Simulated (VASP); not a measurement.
Method: PBE GGA with D3 dispersion (Becke-Johnson damping), VASP's PBE PAW potentials (set 64) (plane waves; VASP).

Input for VASP

### KPOINTS
```
K-points
0
gamma
  12 12 1
```

INCAR:
```
SYSTEM  =  PtSe2 monolayer
PREC  =  Accurate; ENCUT  =  400; LREAL  =  F
LASPH  =  T; ISYM  =  0
EDIFF  =  1E-6; NELM  =  100; ALGO  =  Normal
LMAXMIX  =  6
ISMEAR  =  0; SIGMA  =  0.05
GGA  =  PE; IVDW  =  12
ISIF  =  2
LWAVE  =  F; LCHARG  =  F; LORBIT  =  11
LVHAR  =  T
DIPOL  =  0.5 0.5 0.5
LDIPOL  =  T; IDIPOL  =  3
```

**POSCAR**
```
PtSe2 monolayer
1
    3.8556181580     0.0000000000     0.0000000000
   -1.9278090789     3.3390635187     0.0000000000
    0.0000000000     0.0000000000    18.8189066456
Se Pt
2 1
Direct
  0.6666670000   0.3333330000   0.4338612581
  0.3333330000   0.6666670000   0.5661387419
  0.0000000000   0.0000000000   0.5000000000
```

KPOINTS_OPT:
```
k-points along high-symmetry lines
15
Line-mode
Reciprocal
  0.000000   0.000000   0.000000 ! GAMMA
  0.500000   0.000000   0.000000 ! M

  0.500000   0.000000   0.000000 ! M
  0.333333   0.333333   0.000000 ! K

  0.333333   0.333333   0.000000 ! K
  0.000000   0.000000   0.000000 ! GAMMA
```

POTCAR, in this order: Se Pt (PBE.64 set). Program: vasp_std.

What VASP printed:

**OUTCAR**
```
 ion  position               nearest neighbor table
   1  0.667  0.333  0.434-   3 2.55   3 2.55   3 2.55
   2  0.333  0.667  0.566-   3 2.55   3 2.55   3 2.55
   3  0.000  0.000  0.500-   1 2.55   2 2.55   1 2.55   2 2.55   1 2.55   2 2.55
 Subroutine IBZKPT returns following result:
 Found     74 irreducible k-points:

 Following reciprocal coordinates:
            Coordinates               Weight
  0.000000  0.000000  0.000000      1.000000
  0.083333  0.000000  0.000000      2.000000
  0.000000  0.083333  0.000000      2.000000
 -0.083333  0.083333  0.000000      2.000000
  0.166667  0.000000  0.000000      2.000000
  0.000000  0.166667  0.000000      2.000000
 -0.166667  0.166667  0.000000      2.000000
  0.250000  0.000000  0.000000      2.000000
  0.000000  0.250000  0.000000      2.000000
 -0.250000  0.250000  0.000000      2.000000
  0.333333  0.000000  0.000000      2.000000
  0.000000  0.333333  0.000000      2.000000
 -0.333333  0.333333  0.000000      2.000000
  0.416667  0.000000  0.000000      2.000000
  0.000000  0.416667  0.000000      2.000000
 -0.416667  0.416667  0.000000      2.000000
  0.500000  0.000000  0.000000      1.000000
  0.000000  0.500000  0.000000      1.000000
  0.500000  0.500000  0.000000      1.000000
  0.083333  0.083333  0.000000      2.000000
 -0.083333  0.166667  0.000000      2.000000
 -0.166667  0.083333  0.000000      2.000000
  0.166667  0.083333  0.000000      2.000000
 -0.083333  0.250000  0.000000      2.000000
 -0.250000  0.166667  0.000000      2.000000
 -0.166667  0.250000  0.000000      2.000000
  0.083333  0.166667  0.000000      2.000000
  0.250000 -0.083333  0.000000      2.000000
  0.250000  0.083333  0.000000      2.000000
 -0.083333  0.333333  0.000000      2.000000
 -0.333333  0.250000  0.000000      2.000000
...
```

OSZICAR:
```
       N       E                     dE             d eps       ncg     rms          rms(c)
DAV:   1     0.152452954326E+03    0.15245E+03   -0.66804E+03  2220   0.881E+02
DAV:   2     0.621860641328E+00   -0.15183E+03   -0.14639E+03  3497   0.176E+02
DAV:   3    -0.148353195275E+02   -0.15457E+02   -0.15220E+02  2801   0.691E+01
DAV:   4    -0.150905074333E+02   -0.25519E+00   -0.25478E+00  2833   0.102E+01
DAV:   5    -0.150952730053E+02   -0.47656E-02   -0.47642E-02  3160   0.130E+00    0.114E+01
DAV:   6    -0.144803593285E+02    0.61491E+00   -0.56807E+00  2675   0.235E+01    0.678E+00
DAV:   7    -0.142715741775E+02    0.20879E+00   -0.13793E+00  2612   0.122E+01    0.308E+00
DAV:   8    -0.142444284102E+02    0.27146E-01   -0.90936E-02  3025   0.257E+00    0.753E-01
DAV:   9    -0.142397583212E+02    0.46701E-02   -0.21600E-02  3102   0.146E+00    0.207E-01
DAV:  10    -0.142399059136E+02   -0.14759E-03   -0.24470E-03  3144   0.385E-01    0.720E-02
DAV:  11    -0.142399464679E+02   -0.40554E-04   -0.64623E-05  2935   0.830E-02    0.314E-02
DAV:  12    -0.142399640652E+02   -0.17597E-04   -0.40053E-05  2759   0.514E-02    0.401E-03
DAV:  13    -0.142399859977E+02   -0.21932E-04   -0.55910E-06  2507   0.145E-02    0.346E-03
DAV:  14    -0.142400156657E+02   -0.29668E-04   -0.60672E-06  2661   0.102E-02    0.223E-03
DAV:  15    -0.142400241272E+02   -0.84615E-05   -0.80366E-07  2384   0.412E-03    0.138E-03
DAV:  16    -0.142400337919E+02   -0.96648E-05   -0.14254E-06  1993   0.485E-03    0.891E-04
DAV:  17    -0.142400363448E+02   -0.25529E-05   -0.13540E-07  2419   0.146E-03    0.641E-04
DAV:  18    -0.142400388522E+02   -0.25074E-05   -0.11763E-07  2258   0.181E-03    0.193E-04
DAV:  19    -0.142400402809E+02   -0.14287E-05   -0.41753E-08  2314   0.881E-04    0.308E-04
DAV:  20    -0.142400418911E+02   -0.16102E-05   -0.32645E-08  1999   0.958E-04    0.801E-05
DAV:  21    -0.142400424174E+02   -0.52632E-06   -0.95275E-09  2202   0.306E-04
   1 F= -.15077011E+02 E0= -.15077011E+02  d E =-.133142E-12
       N       E                     dE             ncg
```

OUTCAR:
```
------------------------ aborting loop because EDIFF is reached ----------------------------------------
 Edisp (eV)   -0.83697
  FORCE on cell =-STRESS in cart. coord.  units (eV):
  Direction    XX          YY          ZZ          XY          YZ          ZX
  --------------------------------------------------------------------------------------
  Total      -2.74594    -2.74596    -0.05954    -0.00002    -0.00002     0.00004
  in kB     -18.15884   -18.15898    -0.39376    -0.00010    -0.00015     0.00026
  external pressure =      -12.24 kB  Pullay stress =        0.00 kB
  volume of cell :      242.28
      direct lattice vectors                 reciprocal lattice vectors
     3.855618158  0.000000000  0.000000000     0.259361783  0.149742584  0.000000000
    -1.927809079  3.339063519  0.000000000     0.000000000  0.299485168  0.000000000
     0.000000000  0.000000000 18.818906646     0.000000000  0.000000000  0.053138050
 POSITION                                       TOTAL-FORCE (eV/Angst)
 -----------------------------------------------------------------------------------
      1.92781      1.11302      8.16479        -0.000016      0.000009      0.010907
     -0.00000      2.22604     10.65411         0.000016     -0.000009     -0.010906
      0.00000      0.00000      9.40945        -0.000000     -0.000000     -0.000001
 -----------------------------------------------------------------------------------
    total drift:                               -0.000000     -0.000000     -0.000000
  FREE ENERGIE OF THE ION-ELECTRON SYSTEM (eV)
  ---------------------------------------------------
  free  energy   TOTEN  =       -15.0770107543 eV

  energy  without entropy=      -15.0770107543  energy(sigma->0) =      -15.07701075

 total charge

# of ion       s       p       d       tot
------------------------------------------
    1        1.478   2.221   0.052   3.752
    2        1.478   2.221   0.052   3.752
    3        0.656   0.647   7.968   9.271
--------------------------------------------------
tot          3.613   5.090   8.073  16.775
```
(Selected blocks of OUTCAR.)

**OUTCAR**
```
 val. band max:       -2.8646430071   @ k =   0.2500  -0.0833   0.0000

 cond. band min:      -1.6888952693   @ k =   0.0000   0.2500   0.0000


 Fermi energy:        -2.6217540934

 k-point     1 :       0.0000    0.0000    0.0000
  band No.  band energies     occupation
      1     -16.7779      2.00000
      2     -14.9114      2.00000
      3      -8.0019      2.00000
      4      -8.0019      2.00000
      5      -7.6337      2.00000
      6      -5.6644      2.00000
      7      -5.6644      2.00000
      8      -4.0006      2.00000
      9      -3.3925      2.00000
     10      -3.1464      2.00000
     11      -3.1464      2.00000
     12      -0.1752      0.00000
     13      -0.1752      0.00000
     14       1.4240      0.00000
     15       2.2948      0.00000

 k-point     2 :       0.0833    0.0000    0.0000
  band No.  band energies     occupation
      1     -16.7115      2.00000
      2     -14.9255      2.00000
      3      -7.9918      2.00000
      4      -7.9559      2.00000
      5      -7.5746      2.00000
      6      -5.7624      2.00000
      7      -5.7199      2.00000
      8      -4.3114      2.00000
      9      -3.2665      2.00000
     10      -3.1527      2.00000
     11      -3.1115      2.00000
     12      -0.6071      0.00000
     13      -0.2743      0.00000
     14       1.6966      0.00000
     15       2.4786      0.00000

 k-point     3 :       0.0000    0.0833    0.0000
  band No.  band energies     occupation
      1     -16.7115      2.00000
      2     -14.9255      2.00000
      3      -7.9918      2.00000
      4      -7.9559      2.00000
      5      -7.5746      2.00000
      6      -5.7624      2.00000
      7      -5.7199      2.00000
      8      -4.3114      2.00000
      9      -3.2665      2.00000
     10      -3.1527      2.00000
     11      -3.1115      2.00000
     12      -0.6071      0.00000
     13      -0.2743      0.00000
     14       1.6966      0.00000
     15       2.4786      0.00000
...
```

The cell holds a wide vacuum, so values per volume refer to the whole cell. Unless said otherwise, spin-orbit coupling is left out, though it shifts the bands of the heavy elements here.

The cell is a sheet with vacuum, built from a generated structure and stretched by 4% along both in-plane directions, so the stress and bands are those of the strained monolayer.
